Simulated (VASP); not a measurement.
Method: TPSS meta-GGA, VASP's PBE PAW potentials (set 64) (plane waves; VASP).

VASP ran on this input.

KPOINTS:
```
Automatic mesh
0
Gamma
6 6 3
0 0 0
```

### INCAR
```
SYSTEM = Mg3Sb2
LMAXMIX = 4
NELM = 100
LMIXTAU = .TRUE.
ENCUT = 520   ! plane-wave cut-off (eV)
ISMEAR = 0   ! Gaussian
IBRION = 2
PREC = Accurate
LWAVE = .FALSE.
EDIFFG = -0.01   ! ionic stop
NSW = 30   ! most ionic steps
EDIFF = 1E-7   ! SCF stop (eV)
LASPH = .TRUE.   ! aspherical one-centre terms
SIGMA = 0.05
LREAL = .FALSE.
METAGGA = TPSS
ALGO = Normal
LCHARG = .FALSE.
ISIF = 4   ! ions and shape, fixed volume
```

**POSCAR**
```
Mg3Sb2
1.0
  2.3201281212  -4.0185799500   0.0000000000
  2.3201281212   4.0185799500   0.0000000000
  0.0000000000   0.0000000000   7.3184903389
Mg Sb
3 2
Cart
  0.0000000000   0.0000000000   0.0000000000
  2.3201281212   1.3395293291   4.6384907971
  2.3201281212  -1.3395293291   2.6799995418
  2.3201281212   1.3395293291   1.6519952335
  2.3201281212  -1.3395293291   5.6664951054
```

POTCAR, in this order: Mg Sb (PBE.64 set). Program: vasp_std.

The run wrote:

OUTCAR:
```
 ion  position               nearest neighbor table
   1  0.000  0.000  0.000-   4 3.15   5 3.15   5 3.15   4 3.15   5 3.15   4 3.15
   2  0.333  0.667  0.634-   5 2.87   5 2.87   5 2.87   4 2.99   3 3.32   3 3.32   3 3.32
   3  0.667  0.333  0.366-   4 2.87   4 2.87   4 2.87   5 2.99   2 3.32   2 3.32   2 3.32
   4  0.333  0.667  0.226-   3 2.87   3 2.87   3 2.87   2 2.99   1 3.15   1 3.15   1 3.15
   5  0.667  0.333  0.774-   2 2.87   2 2.87   2 2.87   3 2.99   1 3.15   1 3.15   1 3.15
  LATTYP: Found a hexagonal cell.
 ALAT       =     4.6402563844
 C/A-ratio  =     1.5771737017
 Subroutine PRICEL returns:
 Original cell was already a primitive cell.
 Subroutine GETGRP returns: Found 12 space group operations
The static configuration has the point symmetry D_3d.
The dynamic configuration has the point symmetry D_3d.
 Subroutine INISYM returns: Found 12 space group operations
 Subroutine IBZKPT returns following result:
 Found     17 irreducible k-points:

 Following reciprocal coordinates:
            Coordinates               Weight
  0.000000  0.000000  0.000000      1.000000
  0.166667 -0.000000  0.000000      6.000000
  0.333333 -0.000000  0.000000      6.000000
  0.500000 -0.000000  0.000000      3.000000
  0.166667  0.166667  0.000000      6.000000
  0.333333  0.166667  0.000000     12.000000
  0.333333  0.333333  0.000000      2.000000
  0.000000  0.000000  0.333333      2.000000
  0.166667 -0.000000  0.333333      6.000000
 -0.000000  0.166667  0.333333      6.000000
  0.333333 -0.000000  0.333333      6.000000
 -0.000000  0.333333  0.333333      6.000000
  0.500000 -0.000000  0.333333      6.000000
  0.166667  0.166667  0.333333     12.000000
  0.333333  0.166667  0.333333     12.000000
 -0.166667  0.500000  0.333333     12.000000
  0.333333  0.333333  0.333333      4.000000
   k-points           NKPTS =     17   k-points in BZ     NKDIM =     17   number of bands    NBANDS=     12
   number of dos      NEDOS =    301   number of ions     NIONS =      5
   total plane-waves  NPLWV =  69984
   dimension x,y,z NGX =    36 NGY =   36 NGZ =   54
   dimension x,y,z NGXF=    72 NGYF=   72 NGZF=  108
   ions per type =               3   2
   PREC   = accura    normal or accurate (medium, high low for compatibility)
   ISTART =      0    job   : 0-new  1-cont  2-samecut
   ICHARG =      2    charge: 1-file 2-atom 10-const
   ISPIN  =      1    spin polarized calculation?
   LNONCOLLINEAR =      F non collinear calculations
   LSORBIT =      F    spin-orbit coupling
   INIWAV =      1    electr: 0-lowe 1-rand  2-diag
   ENCUT  =  520.0 eV  38.22 Ry    6.18 a.u.   8.63  8.63 13.61*2*pi/ulx,y,z
   NELM   =    100;   NELMIN=  2; NELMDL= -5     # of ELM steps
   EDIFF  = 0.1E-06   stopping-criterion for ELM
   LREAL  =      F    real-space projection
   NLSPLINE    = F    spline interpolate recip. space projectors
   LMAXMIX     =    4 max onsite mixed and CHGCAR
   VOSKOWN=      0    Vosko Wilk Nusair interpolation
   EDIFFG = -.1E-01   stopping-criterion for IOM
   NSW    =     30    number of steps for IOM
   NBLOCK =      1;   KBLOCK =     30    inner block; outer block
   IBRION =      2    ionic relax: 0-MD 1-quasi-New 2-CG
   NFREE  =      1    steps in history (QN), initial steepest desc. (CG)
   ISIF   =      4    stress and relaxation
   ISYM   =      2    0-nonsym 1-usesym 2-fastsym
   TEIN   =    0.0    initial temperature
   TEBEG  =    0.0;   TEEND  =   0.0 temperature during run
   SMASS  =  -3.00    Nose mass-parameter (am)
   PSTRESS=    0.0 pullay stress
   NELECT =      16.0000    total number of electrons
   EFERMI =   0.00;   METHOD = LEGACY
   ISMEAR =     0;   SIGMA  =   0.05  broadening in eV -4-tet -1-fermi 0-gaus
   IALGO  =     38    algorithm
   LDIAG  =      T    sub-space diagonalisation (order eigenvalues)
   IMIX   =      4    mixing-type and parameters
     AMIX     =   0.40;   BMIX     =  1.00
...
```

### OSZICAR
```
       N       E                     dE             d eps       ncg     rms          rms(c)
DAV:   1     0.402985183680E+02    0.40299E+02   -0.54977E+03   408   0.112E+03
DAV:   2    -0.318102099158E+02   -0.72109E+02   -0.65658E+02   524   0.212E+02
DAV:   3    -0.395447624562E+02   -0.77346E+01   -0.70515E+01   640   0.742E+01
DAV:   4    -0.397583854962E+02   -0.21362E+00   -0.21233E+00   524   0.123E+01
DAV:   5    -0.397653164608E+02   -0.69310E-02   -0.69273E-02   592   0.277E+00    0.418E+00
DAV:   6    -0.415722388866E+02   -0.18069E+01   -0.75632E+00   416   0.372E+01    0.316E+00
DAV:   7    -0.421409194172E+02   -0.56868E+00   -0.18642E+00   432   0.114E+01    0.706E-01
DAV:   8    -0.421429329458E+02   -0.20135E-02   -0.51932E-01   428   0.609E+00    0.104E+00
DAV:   9    -0.422027413351E+02   -0.59808E-01   -0.17496E-01   432   0.530E+00    0.267E-01
DAV:  10    -0.422427737801E+02   -0.40032E-01   -0.47196E-02   424   0.257E+00    0.839E-02
DAV:  11    -0.422395396778E+02    0.32341E-02   -0.17107E-02   436   0.173E+00    0.464E-02
DAV:  12    -0.422494533744E+02   -0.99137E-02   -0.75936E-03   424   0.109E+00    0.335E-02
DAV:  13    -0.422495579966E+02   -0.10462E-03   -0.11120E-03   488   0.262E-01    0.219E-02
DAV:  14    -0.422496777740E+02   -0.11978E-03   -0.58759E-04   432   0.353E-01    0.598E-03
DAV:  15    -0.422498618804E+02   -0.18411E-03   -0.15392E-04   448   0.184E-01    0.592E-03
DAV:  16    -0.422498701478E+02   -0.82674E-05   -0.51257E-06   516   0.249E-02    0.425E-03
DAV:  17    -0.422498672104E+02    0.29374E-05   -0.29286E-06   448   0.214E-02    0.148E-03
DAV:  18    -0.422498712030E+02   -0.39926E-05   -0.22313E-06   444   0.220E-02    0.391E-04
DAV:  19    -0.422498710799E+02    0.12318E-06   -0.18019E-07   404   0.541E-03    0.367E-04
DAV:  20    -0.422498711592E+02   -0.79335E-07   -0.72547E-08   288   0.372E-03
   1 F= -.42249871E+02 E0= -.42249871E+02  d E =-.422499E+02
       N       E                     dE             d eps       ncg     rms          rms(c)
DAV:   1    -0.422504423678E+02   -0.57129E-03   -0.10175E-02   444   0.637E-01    0.263E-02
DAV:   2    -0.422504815025E+02   -0.39135E-04   -0.44955E-04   488   0.134E-01    0.141E-02
DAV:   3    -0.422504758896E+02    0.56129E-05   -0.32331E-05   496   0.375E-02    0.474E-03
DAV:   4    -0.422504753404E+02    0.54925E-06   -0.59962E-06   480   0.157E-02    0.162E-03
DAV:   5    -0.422504754690E+02   -0.12858E-06   -0.10104E-06   452   0.944E-03    0.104E-03
DAV:   6    -0.422504757778E+02   -0.30887E-06   -0.15616E-07   308   0.441E-03    0.546E-04
DAV:   7    -0.422504757153E+02    0.62546E-07   -0.56332E-08   248   0.246E-03
   2 F= -.42250476E+02 E0= -.42250476E+02  d E =-.604556E-03
       N       E                     dE             d eps       ncg     rms          rms(c)
DAV:   1    -0.422509128147E+02   -0.43704E-03   -0.65475E-02   436   0.162E+00    0.676E-02
DAV:   2    -0.422511559365E+02   -0.24312E-03   -0.28968E-03   476   0.340E-01    0.358E-02
DAV:   3    -0.422511161653E+02    0.39771E-04   -0.20910E-04   496   0.952E-02    0.122E-02
DAV:   4    -0.422511109690E+02    0.51963E-05   -0.39119E-05   484   0.398E-02    0.403E-03
DAV:   5    -0.422511116072E+02   -0.63824E-06   -0.66740E-06   452   0.243E-02    0.264E-03
DAV:   6    -0.422511136262E+02   -0.20190E-05   -0.10512E-06   452   0.111E-02    0.144E-03
DAV:   7    -0.422511132560E+02    0.37020E-06   -0.36684E-07   420   0.636E-03    0.374E-04
DAV:   8    -0.422511136651E+02   -0.40913E-06   -0.31804E-07   428   0.572E-03    0.205E-04
DAV:   9    -0.422511136963E+02   -0.31206E-07   -0.17704E-08   232   0.129E-03
   3 F= -.42251114E+02 E0= -.42251114E+02  d E =-.124254E-02
```

### OUTCAR
```
------------------------ aborting loop because EDIFF is reached ----------------------------------------
  FORCE on cell =-STRESS in cart. coord.  units (eV):
  Direction    XX          YY          ZZ          XY          YZ          ZX
  --------------------------------------------------------------------------------------
  Total       -1.0113928     -1.0113929     -1.0789682      0.0000000      0.0000000      0.0000000
  in kB      -11.8739263    -11.8739272    -12.6672732      0.0000000      0.0000000      0.0000000
  external PRESSURE =     -12.1383756 kB  Pullay stress =       0.0000000 kB
  volume of cell :      136.47
      direct lattice vectors                 reciprocal lattice vectors
     2.316127377 -4.011650444  0.000000000     0.215877592 -0.124636981 -0.000000000
     2.316127377  4.011650444  0.000000000     0.215877592  0.124636981  0.000000000
     0.000000000 -0.000000000  7.343795274    -0.000000000  0.000000000  0.136169373
 POSITION                                       TOTAL-FORCE (eV/Angst)
 -----------------------------------------------------------------------------------
      0.00000      0.00000      0.00000         0.000000     -0.000000      0.000000
      2.31613      1.33722      4.65414         0.000000      0.000000     -0.004821
      2.31613     -1.33722      2.68966         0.000000     -0.000000      0.004821
      2.31613      1.33722      1.67070         0.000000     -0.000000      0.008591
      2.31613     -1.33722      5.67310        -0.000000      0.000000     -0.008591
 -----------------------------------------------------------------------------------
    total drift:                                0.000000      0.000000      0.000000
  FREE ENERGIE OF THE ION-ELECTRON SYSTEM (eV)
  ---------------------------------------------------
  free  energy   TOTEN  =       -42.2511136963 eV

  energy  without entropy=      -42.2511136931  energy(sigma->0) =      -42.25111369

 reached required accuracy - stopping structural energy minimisation
```
(Selected blocks of OUTCAR.)

**CONTCAR**
```
Mg3Sb2
   1.00000000000000
     2.3161273765008872   -4.0116504437721696    0.0000000000000000
     2.3161273765008872    4.0116504437721696    0.0000000000000000
     0.0000000000000000   -0.0000000000000000    7.3437952739974497
  Mg              Sb
     3     2
Direct
     0.0000000000000000    0.0000000000000000    0.0000000000000000
     0.3333330000000032    0.6666669999999968    0.6337508640607584
     0.6666669999999968    0.3333330000000032    0.3662491359392416
     0.3333330000000032    0.6666669999999968    0.2274977138130168
     0.6666669999999968    0.3333330000000032    0.7725022861869831
```

OUTCAR:
```
 val. band max:        4.1185159005   @ k =   0.0000   0.0000   0.0000

 cond. band min:       4.4720958988   @ k =   0.3333   0.3333   0.0000


 Fermi energy:         4.2918404924

 k-point     1 :       0.0000    0.0000    0.0000
  band No.  band energies     occupation
      1      -6.0821      2.00000
      2      -4.9119      2.00000
      3      -0.6392      2.00000
      4       3.0611      2.00000
      5       3.0611      2.00000
      6       3.7257      2.00000
      7       3.7257      2.00000
      8       4.1185      2.00000
      9       5.2416      0.00000
     10       5.4372      0.00000
     11       7.2893      0.00000
     12       7.2894      0.00000

 k-point     2 :       0.1667   -0.0000    0.0000
  band No.  band energies     occupation
      1      -5.9006      2.00000
      2      -4.8097      2.00000
      3      -0.4046      2.00000
      4       1.7190      2.00000
      5       2.4724      2.00000
      6       2.6334      2.00000
      7       3.6734      2.00000
      8       3.8611      2.00000
      9       5.8748      0.00000
     10       6.3454      0.00000
     11       7.1046      0.00000
     12       7.5594      0.00000

 k-point     3 :       0.3333   -0.0000    0.0000
  band No.  band energies     occupation
      1      -5.4273      2.00000
      2      -4.6316      2.00000
      3       0.1080      2.00000
      4       0.3480      2.00000
      5       1.0648      2.00000
      6       2.1023      2.00000
      7       2.9377      2.00000
      8       3.3886      2.00000
      9       4.9539      0.00000
     10       6.3170      0.00000
     11       6.5658      0.00000
     12       7.2643      0.00000

 k-point     4 :       0.5000   -0.0000    0.0000
  band No.  band energies     occupation
      1      -5.0389      2.00000
      2      -4.6421      2.00000
      3      -0.4139      2.00000
      4       0.4548      2.00000
      5       1.0021      2.00000
      6       1.9007      2.00000
...
```

Unless said otherwise, spin-orbit coupling is left out, though it shifts the bands of the heavy elements here.

The compound is Mg3Sb2 in the a-la2o3 structure. This cell is one point of a volume scan, at 1.03 of the reference volume. Symmetry was kept, so distortions that lower it aren't found.
